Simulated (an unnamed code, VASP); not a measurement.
**Cross-check of SiGe60H38Cl2 (dichlorosilane on H:Ge(100)-2x1) between VASP and the unnamed code**

Wanted: the spread between two codes on one cell, functional and k mesh. Of the first pair: The structure shown is the start of the unnamed-code relaxation below; VASP solves that cell, so the two are compared at the walk's first step.

Method: plane waves, with VASP 6.6.1 beside it; PBE with D3(BJ), in the unnamed code.

## (1) Set-up

The cell holds 101 atoms: 60 Ge, 38 H, 1 Si and 2 Cl. Its edges and angles: a = 16.292 Å, b = 12.219 Å, c = 23.953 Å, α = 90.0°, β = 90.0°, γ = 90.0°. It derives from Ge (H:Ge(100)-2x1). As first built, before any earlier steps moved the atoms or strained the cell (in the runner's words): diamond Ge(100), 4 x 3 surface cells, five layers, dimers with one H on each atom, bottom capped by H (lattice constants typed as starting values near PBE's), lower atoms held; one whole molecule of dichlorosilane lowered over an Ge-H group, eased by MACE. Vacuum lies along c.

## (2) the unnamed code: relaxation, PBE with D3(BJ)

The unnamed code runs on its default PAW (the set named soft_2) files.

The two programs are compared at the cell with which this relaxation starts, whose forces are those of its first step.

input.yaml reads:

```yaml
crystal:
  lattice:
    - [16.29174, 0.0, 0.0]
    - [0.0, 12.21881, 0.0]
    - [0.0, 0.0, 23.95266]
  atoms:
    - { symbol: Ge, position: [0.0, 0.0, 0.07887] }
    - { symbol: Ge, position: [0.125, 0.0, 0.13899] }
    - { symbol: Ge, position: [0.12556, 0.16667, 0.19748] }
    - { symbol: Ge, position: [0.00606, 0.1667, 0.26277] }
    - { symbol: Ge, position: [0.04843, 0.99977, 0.31533] }
    - { symbol: Ge, position: [0.0, 0.33333, 0.07887] }
    - { symbol: Ge, position: [0.125, 0.33333, 0.13899] }
    - { symbol: Ge, position: [0.12556, 0.49999, 0.19748] }
    - { symbol: Ge, position: [0.00606, 0.49997, 0.26276] }
    - { symbol: Ge, position: [0.04881, 0.33333, 0.31543] }
    - { symbol: Ge, position: [0.0, 0.66667, 0.07887] }
    - { symbol: Ge, position: [0.125, 0.66667, 0.13899] }
    - { symbol: Ge, position: [0.12505, 0.83334, 0.19736] }
    - { symbol: Ge, position: [0.00519, 0.83333, 0.26253] }
    - { symbol: Ge, position: [0.04842, 0.66689, 0.31533] }
    - { symbol: Ge, position: [0.25, 0.0, 0.07887] }
    - { symbol: Ge, position: [0.375, 0.0, 0.13899] }
    - { symbol: Ge, position: [0.3756, 0.16697, 0.2037] }
    - { symbol: Ge, position: [0.24535, 0.1666, 0.26267] }
    - { symbol: Ge, position: [0.20221, 0.99982, 0.31528] }
    - { symbol: Ge, position: [0.25, 0.33333, 0.07887] }
    - { symbol: Ge, position: [0.375, 0.33333, 0.13899] }
    - { symbol: Ge, position: [0.3756, 0.49969, 0.2037] }
    - { symbol: Ge, position: [0.24535, 0.50006, 0.26266] }
    - { symbol: Ge, position: [0.20257, 0.33333, 0.3154] }
    - { symbol: Ge, position: [0.25, 0.66667, 0.07887] }
    - { symbol: Ge, position: [0.375, 0.66667, 0.13899] }
    - { symbol: Ge, position: [0.37566, 0.83334, 0.2039] }
    - { symbol: Ge, position: [0.24501, 0.83333, 0.26241] }
    - { symbol: Ge, position: [0.20221, 0.66684, 0.31527] }
[... 65 atom lines left out ...]
    - { symbol: H, position: [0.73793, 0.66022, 0.37425] }
    - { symbol: Si, position: [0.53496, 0.33333, 0.496] }
    - { symbol: Cl, position: [0.52192, 0.33333, 0.58148] }
    - { symbol: Cl, position: [0.65868, 0.33333, 0.47765] }
    - { symbol: H, position: [0.49745, 0.23165, 0.47236] }
    - { symbol: H, position: [0.49745, 0.435, 0.47236] }
kpoints:
  mp_grid: { grid: [1, 1, 1] }
hamiltonian:
  xc: pbe
  dispersion: d3bj
scf:
  occupations: { method: fermi_dirac, width: 0.025 }
output:
  forces: true
relax:
  f_tol: 0.05
  max_steps: 120
  constraints:
    - { sites: [0, 1, 5, 6, 10, 11, 15, 16, 20, 21, 25, 26, 30, 31, 35, 36, 40, 41, 45, 46, 50, 51, 55, 56, 60, 61, 62, 63, 64, 65, 66, 67, 68, 69, 70, 71, 72, 73, 74, 75, 76, 77, 78, 79, 80, 81, 82, 83], fix: xyz }
```

On the command line:

```sh
$ dft run input.yaml --threads 4 --pin off --max-ram 15872MiB --backend cpu --events-out ev --progress --plain --runs-dir out
```

Numbers of over 12 decimals in the logs are rounded to 6 here.

The log of the run:

```text
Warning: the atoms were moved onto the symmetric positions of the space group found under crystal.symmetry.tolerance 1.0e-5 (fractional; no operation is sought that the atoms, as they stand in a round, miss by more than twice it, and no atom is moved by as much as it), and the run uses the moved positions. Before a round's move an operation carried an atom to 2.47e-4 Å from where it should land, the largest such dist [...]
[...]
atom  82  H      0.06100345    -0.19642112    -0.05003809
  atom  83  H      0.06343230    -0.19626258    -0.05180351
  atom  84  H      0.06024015     0.19674522    -0.04935611
  atom  85  H     -0.00044356     0.00007676    -0.00011068
  atom  86  H     -0.00058576     0.00000000    -0.00015631
  atom  87  H     -0.00044356    -0.00007676    -0.00011068
  atom  88  H     -0.00083205     0.00039998    -0.00060834
  atom  89  H     -0.00076094     0.00000000    -0.00078213
  atom  90  H     -0.00083205    -0.00039998    -0.00060834
  atom  91  H      0.00062645    -0.00191706    -0.00112109
  atom  92  H      0.00251641     0.00000000    -0.00112437
  atom  93  H      0.00062645     0.00191706    -0.00112109
  atom  94  H      0.00067430    -0.00120001     0.00057652
  atom  95  H      0.00190310     0.00000000    -0.00115963
  atom  96  H      0.00067430     0.00120001     0.00057652
  atom  97  Si    -0.00907293     0.00000000     0.00930074
  atom  98  Cl     0.00409907     0.00000000    -0.00227181
  atom  99  Cl    -0.01551596     0.00000000     0.00497134
  atom 100  H      0.01115692     0.00150600    -0.00451662
  atom 101  H      0.01115692    -0.00150600    -0.00451662
  max |Σ_I F_I| component: 1.68e-4 eV/Å
--- Relaxed structure (12 steps of the walk, 12 accepted, 0 SCFs on fresh bases) ---
  F+E_penalty+E_count = -261097.58365040 eV   max|allowed force component| = 1.552e-2 eV/Å
  atoms:
    - { symbol: Ge, position: [0.0, -1.6666666666589582e-6, 0.07887] }
    - { symbol: Ge, position: [0.125, -1.6666666666589582e-6, 0.13899] }
    - { symbol: Ge, position: [0.124999, 0.166675, 0.193558] }
    - { symbol: Ge, position: [0.00576428, 0.166689, 0.256138] }
    - { symbol: Ge, position: [0.047188, 1.000005, 0.307036] }
    - { symbol: Ge, position: [0.0, 0.333333, 0.07887] }
    - { symbol: Ge, position: [0.125, 0.333333, 0.13899] }
    - { symbol: Ge, position: [0.124999, 0.499992, 0.193558] }
    - { symbol: Ge, position: [0.00576428, 0.499978, 0.256138] }
    - { symbol: Ge, position: [0.047248, 0.333333, 0.307079] }
    - { symbol: Ge, position: [0.0, 0.666668, 0.07887] }
    - { symbol: Ge, position: [0.125, 0.666668, 0.13899] }
    - { symbol: Ge, position: [0.124948, 0.833333, 0.193545] }
    - { symbol: Ge, position: [0.00571446, 0.833333, 0.256123] }
    - { symbol: Ge, position: [0.047188, 0.666661, 0.307036] }
    - { symbol: Ge, position: [0.25, -1.6666666666589582e-6, 0.07887] }
    - { symbol: Ge, position: [0.375, -1.6666666666589582e-6, 0.13899] }
    - { symbol: Ge, position: [0.374803, 0.166615, 0.200063] }
    - { symbol: Ge, position: [0.244237, 0.166614, 0.256158] }
    - { symbol: Ge, position: [0.202796, 0.999956, 0.307076] }
    - { symbol: Ge, position: [0.25, 0.333333, 0.07887] }
    - { symbol: Ge, position: [0.375, 0.333333, 0.13899] }
    - { symbol: Ge, position: [0.374803, 0.500051, 0.200063] }
    - { symbol: Ge, position: [0.244237, 0.500053, 0.256158] }
[...]
- { symbol: Ge, position: [0.874978, 0.499980, 0.200199] }
    - { symbol: Ge, position: [0.744180, 0.499976, 0.256155] }
    - { symbol: Ge, position: [0.702738, 0.333333, 0.307122] }
    - { symbol: Ge, position: [0.75, 0.666668, 0.07887] }
    - { symbol: Ge, position: [0.875, 0.666668, 0.13899] }
    - { symbol: Ge, position: [0.874925, 0.833333, 0.200211] }
    - { symbol: Ge, position: [0.744149, 0.833333, 0.256225] }
    - { symbol: Ge, position: [0.702787, 0.666580, 0.307152] }
    - { symbol: H, position: [0.0, 0.102908, 0.041750] }
    - { symbol: H, position: [0.0, 0.897093, 0.041750] }
    - { symbol: H, position: [0.0, 0.436238, 0.041750] }
    - { symbol: H, position: [0.0, 0.230428, 0.041750] }
    - { symbol: H, position: [0.0, 0.563758, 0.041750] }
    - { symbol: H, position: [0.0, 0.769573, 0.041750] }
    - { symbol: H, position: [0.25, 0.102908, 0.041750] }
    - { symbol: H, position: [0.25, 0.897093, 0.041750] }
    - { symbol: H, position: [0.25, 0.436238, 0.041750] }
    - { symbol: H, position: [0.25, 0.230428, 0.041750] }
    - { symbol: H, position: [0.25, 0.563758, 0.041750] }
    - { symbol: H, position: [0.25, 0.769573, 0.041750] }
    - { symbol: H, position: [0.5, 0.897093, 0.041750] }
    - { symbol: H, position: [0.5, 0.102908, 0.041750] }
    - { symbol: H, position: [0.5, 0.230428, 0.041750] }
    - { symbol: H, position: [0.5, 0.436238, 0.041750] }
    - { symbol: H, position: [0.5, 0.769573, 0.041750] }
    - { symbol: H, position: [0.5, 0.563758, 0.041750] }
    - { symbol: H, position: [0.75, 0.897093, 0.041750] }
    - { symbol: H, position: [0.75, 0.102908, 0.041750] }
    - { symbol: H, position: [0.75, 0.230428, 0.041750] }
    - { symbol: H, position: [0.75, 0.436238, 0.041750] }
    - { symbol: H, position: [0.75, 0.769573, 0.041750] }
    - { symbol: H, position: [0.75, 0.563758, 0.041750] }
[...]
- { symbol: H, position: [0.516035, 0.00138991, 0.368576] }
    - { symbol: H, position: [0.514489, 0.333333, 0.366610] }
    - { symbol: H, position: [0.516035, 0.665277, 0.368576] }
    - { symbol: H, position: [0.733617, 0.000369195, 0.368536] }
    - { symbol: H, position: [0.732736, 0.333333, 0.368637] }
    - { symbol: H, position: [0.733617, 0.666297, 0.368536] }
    - { symbol: Si, position: [0.478246, 0.333333, 0.473576] }
    - { symbol: Cl, position: [0.431378, 0.333333, 0.553429] }
    - { symbol: Cl, position: [0.604471, 0.333333, 0.477213] }
    - { symbol: H, position: [0.450195, 0.231701, 0.445573] }
    - { symbol: H, position: [0.450195, 0.434966, 0.445573] }
```

The job ended after 11 min (4 threads of Arm Neoverse V2, shared host; peak memory 6.3 GiB).

## (3) VASP: single point, PBE with D3(BJ), start cell, pair 1

The same cell, functional, mesh and smearing now go to VASP, with its own data sets.

Lines of VASP's logs that name or quote its potential files are left out.

INCAR reads:

```
SYSTEM = SiGe60H38Cl2
PREC = Accurate
ENCUT = 410
EDIFF = 1E-06
NELM = 120
ISMEAR = -1
SIGMA = 0.025
LREAL = Auto
ALGO = Normal
GGA = PE
IVDW = 12
NBANDS = 520
LORBIT = 11
LWAVE = .FALSE.
LCHARG = .FALSE.
ISIF = 2
LASPH = .TRUE.
GGA_COMPAT = .FALSE.
EFERMI = MIDGAP
NCORE = 2
```

POSCAR reads:

```
SiGe60H38Cl2
1.0
   16.2917400000      0.0000000000      0.0000000000
    0.0000000000     12.2188100000      0.0000000000
    0.0000000000      0.0000000000     23.9526600000
Ge H Si Cl
60 38 1 2
Direct
    0.0000000000      0.9999959080      0.0788680673
    0.1250019949      0.9999959080      0.1389908261
    0.1255605601      0.1666733504      0.1974811983
    0.0060582848      0.1666979027      0.2627641356
    0.0484233114      0.9997704359      0.3153303224
    0.0000000000      0.3333303325      0.0788680673
    0.1250019949      0.3333303325      0.1389908261
    0.1255605601      0.4999873147      0.1974811983
    0.0060582848      0.4999627624      0.2627641356
    0.0488100105      0.3333303325      0.3154305200
    0.0000000000      0.6666647571      0.0788680673
    0.1250019949      0.6666647571      0.1389908261
    0.1250510995      0.8333303325      0.1973601262
    0.0051928155      0.8333303325      0.2625303411
    0.0484233114      0.6668902291      0.3153303224
    0.2499978517      0.9999959080      0.0788680673
    0.3749998465      0.9999959080      0.1389908261
    0.3756013784      0.1669679781      0.2037018018
    0.2453513253      0.1665996935      0.2626639380
    0.2022129005      0.9998236326      0.3152760487
    0.2499978517      0.3333303325      0.0788680673
    0.3749998465      0.3333303325      0.1389908261
    0.3756013784      0.4996926870      0.2037018018
    0.2453513253      0.5000609716      0.2626639380
    0.2025689092      0.3333303325      0.3154012957
    0.2499978517      0.6666647571      0.0788680673
    0.3749998465      0.6666647571      0.1389908261
    0.3756627592      0.8333303325      0.2038980222
    0.2450075928      0.8333303325      0.2624092689
    0.2022129005      0.6668370325      0.3152760487
[... 65 atom lines left out ...]
    0.7379322282      0.6602197759      0.3742507095
    0.4974484002      0.2316551285      0.4723608985
    0.4974484002      0.4350055366      0.4723608985
    0.5349582058      0.3333303325      0.4959991917
    0.5219209243      0.3333303325      0.5814803032
    0.6586773420      0.3333303325      0.4776504989
```

KPOINTS reads:

```
Automatic mesh
0
Gamma
1 1 1
0 0 0
```

The projector-augmented-wave data sets are Ge_d, H, Si and Cl (PBE family, release 64).

On the command line:

```sh
$ mpirun -np 8 vasp_gam
```

The log of the run:

```text
[banner, memory and clock lines left out]
running    8 mpi-ranks, on    1 nodes
[...]
LDA part: xc-table for (Slater+PW92), standard interpolation
 POSCAR, INCAR and KPOINTS ok, starting setup
[...]
entering main loop
       N       E                     dE             d eps       ncg     rms          rms(c)
DAV:   1     0.130040016368E+05    0.13004E+05   -0.40099E+05  1128   0.286E+03
DAV:   2     0.241097348646E+04   -0.10593E+05   -0.10401E+05  1328   0.693E+02
DAV:   3    -0.108195228989E+03   -0.25192E+04   -0.24234E+04  1464   0.242E+02
DAV:   4    -0.394080502357E+03   -0.28589E+03   -0.28227E+03  1216   0.882E+01
[...]
DAV:  30    -0.395164249753E+03   -0.23028E-05   -0.15612E-07   680   0.176E-03    0.280E-04
DAV:  31    -0.395164251189E+03   -0.14361E-05   -0.84156E-08   648   0.141E-03    0.190E-04
DAV:  32    -0.395164252145E+03   -0.95574E-06   -0.55810E-08   664   0.976E-04
   1 F= -.40879980E+03 E0= -.40879980E+03  d E =-.106506E-07
```

Hardware: 8 MPI ranks of AMD EPYC 9R14 (Zen 4), shared host.

Parts of OUTCAR (step 3):

```text
  FREE ENERGIE OF THE ION-ELECTRON SYSTEM (eV)
  ---------------------------------------------------
  free  energy   TOTEN  =      -408.7997992749 eV

  energy  without entropy=     -408.7997992642  energy(sigma->0) =     -408.79979927
```

## (4) Side by side

Known differences besides the potentials themselves: the unnamed code takes its cutoff from its data sets, VASP runs at 410 eV. Total energies have different zeros and are not compared.

Forces on 10 of the 101 atoms, those with the largest forces and the largest differences (eV/Å; atoms numbered as in POSCAR):

| atom | unnamed code x, y, z | VASP x, y, z |
| --- | --- | --- |
| Ge16 | -0.243, 0.002, 0.593 | -0.243, 0.001, 0.564 |
| Ge21 | -0.224, 0.000, 0.593 | -0.224, 0.000, 0.564 |
| Ge26 | -0.243, -0.002, 0.593 | -0.243, -0.001, 0.564 |
| Ge36 | 0.233, 0.000, 0.579 | 0.232, 0.000, 0.551 |
| Ge46 | -0.216, -0.005, 0.595 | -0.216, -0.006, 0.566 |
| Ge51 | -0.244, 0.000, 0.590 | -0.245, 0.000, 0.562 |
| Ge56 | -0.216, 0.005, 0.595 | -0.216, 0.006, 0.566 |
| Si99 | 0.006, 0.000, -0.196 | 0.041, 0.000, -0.160 |
| Cl100 | -0.073, 0.000, -0.068 | -0.067, 0.000, -0.117 |
| Cl101 | -0.123, 0.000, 0.009 | -0.169, 0.000, 0.021 |

The forces differ by 12 meV/Å r.m.s., which is 6.3 % of the r.m.s. force of 0.196 eV/Å (both taken over all components). Where the cell holds vacuum, a pressure given here is an average over it and none of the material.

## (5) the unnamed code: relaxation, PBE with D3(BJ)

This run makes the geometry at which the two programs are then compared.

The structure compared here is the end of the unnamed-code relaxation.

This is the run of step 2 again, met here at its other cell.

## (6) VASP: single point, PBE with D3(BJ), relaxed atoms in a fixed cell, pair 2

The same cell, functional, mesh and smearing now go to VASP, with its own data sets.

INCAR is that of step 3.

POSCAR reads:

```
SiGe60H38Cl2
1.0
   16.2917400000      0.0000000000      0.0000000000
    0.0000000000     12.2188100000      0.0000000000
    0.0000000000      0.0000000000     23.9526600000
Ge H Si Cl
60 38 1 2
Direct
    0.0000000000      0.9999950000      0.0788700000
    0.1250000000      0.9999950000      0.1389900000
    0.1250000000      0.1666750000      0.1935600000
    0.0057600000      0.1666850000      0.2561400000
    0.0471900000      0.0000050000      0.3070400000
    0.0000000000      0.3333300000      0.0788700000
    0.1250000000      0.3333300000      0.1389900000
    0.1250000000      0.4999850000      0.1935600000
    0.0057600000      0.4999750000      0.2561400000
    0.0472500000      0.3333300000      0.3070800000
    0.0000000000      0.6666650000      0.0788700000
    0.1250000000      0.6666650000      0.1389900000
    0.1249500000      0.8333300000      0.1935500000
    0.0057100000      0.8333300000      0.2561200000
    0.0471900000      0.6666550000      0.3070400000
    0.2500000000      0.9999950000      0.0788700000
    0.3750000000      0.9999950000      0.1389900000
    0.3748000000      0.1666150000      0.2000600000
    0.2442400000      0.1666100000      0.2561600000
    0.2028000000      0.9999550000      0.3070800000
    0.2500000000      0.3333300000      0.0788700000
    0.3750000000      0.3333300000      0.1389900000
    0.3748000000      0.5000450000      0.2000600000
    0.2442400000      0.5000500000      0.2561600000
    0.2029100000      0.3333300000      0.3070800000
    0.2500000000      0.6666650000      0.0788700000
    0.3750000000      0.6666650000      0.1389900000
    0.3749700000      0.8333300000      0.2002500000
    0.2441900000      0.8333300000      0.2561100000
    0.2028000000      0.6667050000      0.3070800000
[... 65 atom lines left out ...]
    0.7336200000      0.6662950000      0.3685400000
    0.4502000000      0.2316950000      0.4455700000
    0.4502000000      0.4349650000      0.4455700000
    0.4782500000      0.3333300000      0.4735800000
    0.4313800000      0.3333300000      0.5534300000
    0.6044700000      0.3333300000      0.4772100000
```

KPOINTS is that of step 3.

On the command line:

```sh
$ mpirun -np 8 vasp_gam
```

The log of the run:

```text
[... set-up lines as in an earlier step ...]
 entering main loop
       N       E                     dE             d eps       ncg     rms          rms(c)
DAV:   1     0.130195093048E+05    0.13020E+05   -0.40111E+05  1112   0.286E+03
DAV:   2     0.242552237014E+04   -0.10594E+05   -0.10401E+05  1336   0.690E+02
DAV:   3    -0.108835160485E+03   -0.25344E+04   -0.24328E+04  1456   0.241E+02
DAV:   4    -0.393893715601E+03   -0.28506E+03   -0.28067E+03  1200   0.881E+01
[...]
DAV:  31    -0.395567468200E+03   -0.25270E-05   -0.15537E-07   664   0.192E-03    0.252E-04
DAV:  32    -0.395567470046E+03   -0.18460E-05   -0.12503E-07   672   0.159E-03    0.221E-04
DAV:  33    -0.395567470557E+03   -0.51080E-06   -0.67334E-08   656   0.106E-03
   1 F= -.40947680E+03 E0= -.40947680E+03  d E =-.364027E-10
```

OUTCAR, selected parts (step 6):

```text
  FREE ENERGIE OF THE ION-ELECTRON SYSTEM (eV)
  ---------------------------------------------------
  free  energy   TOTEN  =      -409.4767952360 eV

  energy  without entropy=     -409.4767952359  energy(sigma->0) =     -409.47679524
```

## (7) Comparison

Both answers:

| quantity | unnamed code | VASP | difference |
| --- | --- | --- | --- |
| gap on the k mesh (eV) | 1.247 | 1.250 | -0.003 |

Forces on 10 of the 101 atoms, those with the largest forces and the largest differences (eV/Å; atoms numbered as in POSCAR):

| atom | unnamed code x, y, z | VASP x, y, z |
| --- | --- | --- |
| Ge2 | 0.001, 0.001, -0.916 | 0.001, 0.001, -0.916 |
| Ge7 | 0.002, 0.000, -0.916 | 0.002, 0.000, -0.916 |
| Ge11 | 0.201, -0.001, 0.532 | 0.201, -0.001, 0.502 |
| Ge12 | 0.001, -0.001, -0.916 | 0.001, -0.001, -0.916 |
| Ge32 | 0.003, -0.023, -0.919 | 0.003, -0.023, -0.919 |
| Ge37 | 0.000, 0.000, -0.926 | 0.000, 0.000, -0.926 |
| Ge42 | 0.003, 0.023, -0.919 | 0.003, 0.023, -0.919 |
| Si99 | -0.009, 0.000, 0.009 | 0.013, 0.000, 0.047 |
| Cl100 | 0.004, 0.000, -0.002 | 0.023, 0.000, -0.045 |
| Cl101 | -0.016, 0.000, 0.005 | -0.064, 0.000, 0.005 |

The forces differ by 12 meV/Å r.m.s., which is 6.7 % of the r.m.s. force of 0.180 eV/Å (both taken over all components). A gap on the mesh is an upper bound, since the band edges may lie between its points. Where the cell holds vacuum, a pressure given here is an average over it and none of the material.

## (8) Summary of results

```
r.m.s. force difference (single point, PBE with D3(BJ), start cell, pair 1)                    : 12 meV/Å
r.m.s. force difference (single point, PBE with D3(BJ), relaxed atoms in a fixed cell, pair 2) : 12 meV/Å
```

In words: The r.m.s. force difference is 12 meV/Å (single point, PBE with D3(BJ), start cell, pair 1), at about the 12 meV/Å picked in this series as the mark of a large difference. What causes the difference of the single point, PBE with D3(BJ), start cell, pair 1 pair stays open here. What causes the difference of the single point, PBE with D3(BJ), relaxed atoms in a fixed cell, pair 2 pair stays open here. How closely two codes agree says nothing of how well the functional describes the real material.

[Lines on the potential files, build, host, timing and source positions are cut from VASP's logs without a mark.]

[Logs are printed without paths, hosts, clocks, repeated set-up lines and the standing remarks that a program may print on its own settings, such as how far it seeks lower states.]

[Hosts, paths, dates, database ids (printed as entryN), source tags and the programs' standing remarks are cut or masked in the printed files.]

[VASP runs that did not converge can be left out without a line of their own.]
